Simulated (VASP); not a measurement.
# C₂H₄O₂: training a force field on the fly

C₂H₄O₂, molecule in box, 8 atoms in the cell. PBE, machine-learned force field trained on the fly; PAW potentials C, O, H (PBE set).

## Input

INCAR.step1:
```
  ALGO = Fast
  ANDERSEN_PROB = 0.1
  EDIFF = 1E-5
  ENCUT = 400
  IBRION = 0
  ISIF = 2
  ISMEAR = 0
  ISYM = 0
  LCHARG = False
  LREAL = False
  LWAVE = False
  MDALGO = 1
  ML_CTIFOR = 1E-6
  ML_ICRITERIA = 0
  ML_LMLFF = True
  ML_MODE = train
  ML_NMDINT = 1
  ML_WTSIF = 1E-10
  NELM = 100
  NELMIN = 4
  NSW = 160
  POTIM = 0.7
  PREC = Normal
  RANDOM_SEED = 10166 0 0
  SIGMA = 0.05
  TEBEG = 300
```

INCAR.step2:
```
  ALGO = Fast
  EDIFF = 1E-5
  ENCUT = 400
  IBRION = 0
  ISIF = 2
  ISMEAR = 0
  ISYM = 0
  LANGEVIN_GAMMA = 10 10 10
  LCHARG = False
  LREAL = False
  LWAVE = False
  MDALGO = 3
  ML_CTIFOR = 0.02
  ML_LMLFF = True
  ML_MODE = train
  ML_NMDINT = 2
  ML_WTSIF = 1E-10
  NELM = 100
  NELMIN = 4
  NSW = 2000
  POTIM = 0.7
  PREC = Normal
  RANDOM_SEED = 265636 0 0
  SIGMA = 0.05
  TEBEG = 180
  TEEND = 375
```

INCAR.step3:
```
  ALGO = Fast
  EDIFF = 1E-5
  ENCUT = 400
  ISMEAR = 0
  ISYM = 0
  LCHARG = False
  LREAL = False
  LWAVE = False
  ML_LMLFF = True
  ML_MODE = refit
  ML_WTSIF = 1E-10
  NELM = 100
  NELMIN = 4
  PREC = Normal
  SIGMA = 0.05
```

INCAR.step4:
```
  ENCUT = 400
  IBRION = -1
  ISMEAR = 0
  ISYM = 0
  LCHARG = False
  LWAVE = False
  ML_LMLFF = True
  ML_MODE = run
  NSW = 0
  NWRITE = 2
  PREC = Normal
  SIGMA = 0.05
```

INCAR.step5:
```
  ALGO = Fast
  EDIFF = 1E-5
  ENCUT = 400
  ISMEAR = 0
  ISYM = 0
  LCHARG = False
  LREAL = False
  LWAVE = False
  NELM = 100
  NELMIN = 4
  PREC = Normal
  SIGMA = 0.05
```

INCAR.step6:
```
  EDIFFG = -2E-4
  ENCUT = 400
  IBRION = 2
  ISIF = 2
  ISMEAR = 0
  ISYM = 0
  LCHARG = False
  LWAVE = False
  ML_LMLFF = True
  ML_MODE = run
  NSW = 300
  NWRITE = 0
  PREC = Normal
  SIGMA = 0.05
```

KPOINTS:
```
k-points
0
Gamma
  1 1 1
```

POSCAR.step1:
```
H2CO
1.0
    9.0000000000      0.0000000000      0.0000000000
    0.0000000000     10.0000000000      0.0000000000
    0.0000000000      0.0000000000      9.0000000000
C O H
2 2 4
Direct
    0.5048666700      0.6094350000      0.4852055500
    0.5053111100      0.3788550000      0.5219166700
    0.5107777800      0.4988650100      0.5853500000
    0.4961222200      0.3575650100      0.3914833400
    0.4016444400      0.6076450000      0.4217388900
    0.5104222200      0.6985750000      0.5541277700
    0.5983555600      0.6062050100      0.4081833300
    0.5105888800      0.3014250000      0.6085166600
```

Commands (each step's output is kept before the next begins):
```
cat potpaw_PBE.64/C/POTCAR potpaw_PBE.64/O/POTCAR potpaw_PBE.64/H/POTCAR > POTCAR
cp INCAR.step1 INCAR
cp POSCAR.step1 POSCAR
mpirun -np 4 vasp_gam > vasp.out
cp ML_ABN ../ML_AB
cp CONTCAR POSCAR
cp ../ML_AB ML_AB
cp INCAR.step2 INCAR
mpirun -np 4 vasp_gam > vasp.out
cp ML_ABN ../ML_AB
cp CONTCAR POSCAR
cp ../ML_AB ML_AB
cp INCAR.step3 INCAR
mpirun -np 4 vasp_gam > vasp.out
cp ML_FFN ../ML_FF
cp ../ML_FF ML_FF
rm ML_AB
cp INCAR.step4 INCAR
mpirun -np 4 vasp_gam > vasp.out
cp INCAR.step5 INCAR
mpirun -np 4 vasp_gam > vasp.out
cp INCAR.step6 INCAR
cp POSCAR.step1 POSCAR
mpirun -np 4 vasp_gam > vasp.out
cp CONTCAR ../POSCAR.min
cp CONTCAR POSCAR
cp INCAR.step5 INCAR
mpirun -np 4 vasp_gam > vasp.out
cp INCAR.step4 INCAR
mpirun -np 4 vasp_gam > vasp.out
```

## Result

- Force error of the fit (eV/Å): 0.007
- Energy error of the fit (eV/atom): 0.0001
- DFT steps: 523

The training runs are MD at 180 to 375 K, 1.5 ps in all.

Between the last frame of the training run and the structure relaxed on the force field, the force field gives 0.240 eV and DFT 0.239 eV.

ML_LOGFILE.step1:
```
# STATUS This line describes the overall status of each step.
# STATUS
# STATUS nstep ..... MD time step or input structure counter
# STATUS state ..... One-word description of step action
# STATUS             - "accurate"  (1) : Errors are low, force field is used
# STATUS             - "threshold" (2) : Errors exceeded threshold, structure is sampled from ab initio
# STATUS             - "learning"  (3) : Stored configurations are used for training force field
# STATUS             - "critical"  (4) : Errors are high, ab initio sampling and learning is enforced
# STATUS             - "predict"   (5) : Force field is used in prediction mode only, no error checking
# STATUS             - "predfast"  (6) : Prediction mode only, no error checking, no error estimates
# STATUS             - "interval"  (7) : Errors exceeded threshold, but too close to last sampling (ML_NMDINT)
# STATUS is ........ Integer representation of above one-word description (integer in parenthesis)
# STATUS doabin .... Perform ab initio calculation (T/F)
# STATUS iff ....... Force field available (T/F, False after startup hints to possible convergence problems)
[... 34 lines left out ...]
BEEF                  157   1.18252035E-05   1.44640135E-02   7.23627034E-03   1.00000000E-06   1.11606765E-01   5.18211794E-02
BEEF                  158   1.23398124E-05   1.49108183E-02   7.31031073E-03   1.00000000E-06   1.09658443E-01   5.10941887E-02
BEEF                  159   1.27939206E-05   1.52363784E-02   7.37864849E-03   1.00000000E-06   1.08941545E-01   5.09850921E-02
BEEF                  160   1.18710187E-05   1.44227456E-02   6.99777583E-03   1.00000000E-06   1.08006630E-01   5.01320921E-02
ERR                   157   1.30252921E-04   1.93515846E-02   2.31772267E+00
ERR                   158   1.31382136E-04   1.92673275E-02   2.30524000E+00
ERR                   159   1.29784476E-04   1.94010758E-02   2.29003817E+00
ERR                   160   1.29636750E-04   1.93734714E-02   2.28002788E+00
```

ML_LOGFILE.step2:
```
# STATUS This line describes the overall status of each step.
# STATUS
# STATUS nstep ..... MD time step or input structure counter
# STATUS state ..... One-word description of step action
# STATUS             - "accurate"  (1) : Errors are low, force field is used
# STATUS             - "threshold" (2) : Errors exceeded threshold, structure is sampled from ab initio
# STATUS             - "learning"  (3) : Stored configurations are used for training force field
# STATUS             - "critical"  (4) : Errors are high, ab initio sampling and learning is enforced
# STATUS             - "predict"   (5) : Force field is used in prediction mode only, no error checking
# STATUS             - "predfast"  (6) : Prediction mode only, no error checking, no error estimates
# STATUS             - "interval"  (7) : Errors exceeded threshold, but too close to last sampling (ML_NMDINT)
# STATUS is ........ Integer representation of above one-word description (integer in parenthesis)
# STATUS doabin .... Perform ab initio calculation (T/F)
# STATUS iff ....... Force field available (T/F, False after startup hints to possible convergence problems)
[... 34 lines left out ...]
BEEF                 1997   9.14242312E-06   6.68067636E-03   2.94699141E-03   1.16036594E-02   2.89724299E-02   2.00325529E-02
BEEF                 1998   9.11091661E-06   6.84438417E-03   2.97498222E-03   1.16036594E-02   2.81106273E-02   1.98412350E-02
BEEF                 1999   9.22380734E-06   7.37901953E-03   3.12017570E-03   1.16036594E-02   2.73742260E-02   1.99177224E-02
BEEF                 2000   9.37585723E-06   8.13075789E-03   3.36496321E-03   1.12838401E-02   2.70485193E-02   2.03817774E-02
ERR                  1918   1.55580187E-04   1.89239076E-02   2.36211190E+00
ERR                  1935   1.56703679E-04   1.85661950E-02   2.36186671E+00
ERR                  1981   1.58946500E-04   1.86294014E-02   2.36484247E+00
ERR                  2000   1.58382563E-04   1.86233428E-02   2.36392651E+00
```

ML_LOGFILE.step3:
```
# STATUS This line describes the overall status of each step.
# STATUS
# STATUS nstep ..... MD time step or input structure counter
# STATUS state ..... One-word description of step action
# STATUS             - "accurate"  (1) : Errors are low, force field is used
# STATUS             - "threshold" (2) : Errors exceeded threshold, structure is sampled from ab initio
# STATUS             - "learning"  (3) : Stored configurations are used for training force field
# STATUS             - "critical"  (4) : Errors are high, ab initio sampling and learning is enforced
# STATUS             - "predict"   (5) : Force field is used in prediction mode only, no error checking
# STATUS             - "predfast"  (6) : Prediction mode only, no error checking, no error estimates
# STATUS             - "interval"  (7) : Errors exceeded threshold, but too close to last sampling (ML_NMDINT)
# STATUS is ........ Integer representation of above one-word description (integer in parenthesis)
# STATUS doabin .... Perform ab initio calculation (T/F)
# STATUS iff ....... Force field available (T/F, False after startup hints to possible convergence problems)
[... 20 lines left out ...]
# BEEF bee_ave_stress ... Bayesian error estimate of stresses (average) (kB)
# BEEF              nstep       bee_energy    bee_max_force    bee_ave_force        threshold   bee_max_stress   bee_ave_stress
# BEEF                  2                3                4                5                6                7                8
# SPRSC This line shows the results of sparsification regarding the number
# SPRSC of reference structures and local reference configurations.
# SPRSC
STATUS                  0  learning  3      T      F         0         0
STATUS                  1  accurate  1      F      T         1         1
SPRSC                   0       522       522 C        291       291 O        325       325 H        497       497
ERR                     0   5.74191354E-05   6.70172851E-03   2.36847171E+00
```

Limits: the nuclei move classically.

VASP 6.6.1 took 1007 s on 4 cores (AMD EPYC 9R45 (Zen 5)), a shared host.
